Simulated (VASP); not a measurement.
Data:

```
OsSrO3
1.0
    3.94638     0.00000     0.00000
    0.00000     3.94638     0.00000
    0.00000     0.00000     3.94638
Sr Os O
1 1 3
Direct
  0.00000   0.00000   0.00000
  0.50000   0.50000   0.50000
  0.50000   0.50000   0.00000
  0.00000   0.50000   0.50000
  0.50000   0.00000   0.50000
```

These are PBEsol GGA, VASP's PBE PAW potentials (set 64) (plane waves; VASP 6.6.1) values and carry that method's errors. Settings: 520 eV cut-off, 9×9×9 Γ-centred mesh, tetrahedra with Blöchl corrections, potentials Sr_sv Os O.

The cores are frozen, which limits the accuracy of field gradients. The run has a spin-polarised start. Other spin orders were not tried in this run.

### Question
Give the principal components of the electric field gradient (V/Å²) and the asymmetry η at each nucleus.

### Answer

```json
[
 {"atom": "Sr1", "Vxx": "0.0", "Vyy": "0.0", "Vzz": "0.0", "η": "-"},
 {"atom": "Os2", "Vxx": "0.0", "Vyy": "0.0", "Vzz": "0.0", "η": "-"},
 {"atom": "O3", "Vxx": "-50.5", "Vyy": "-50.5", "Vzz": "100.9", "η": "0.00"},
 {"atom": "O4", "Vxx": "-50.5", "Vyy": "-50.5", "Vzz": "100.9", "η": "0.00"},
 {"atom": "O5", "Vxx": "-50.5", "Vyy": "-50.5", "Vzz": "100.9", "η": "0.00"}
]
```

The structure comes from a computed database's SrOsO3 entry (Pm-3m); how it stands against other phases isn't given here. It was relaxed first.
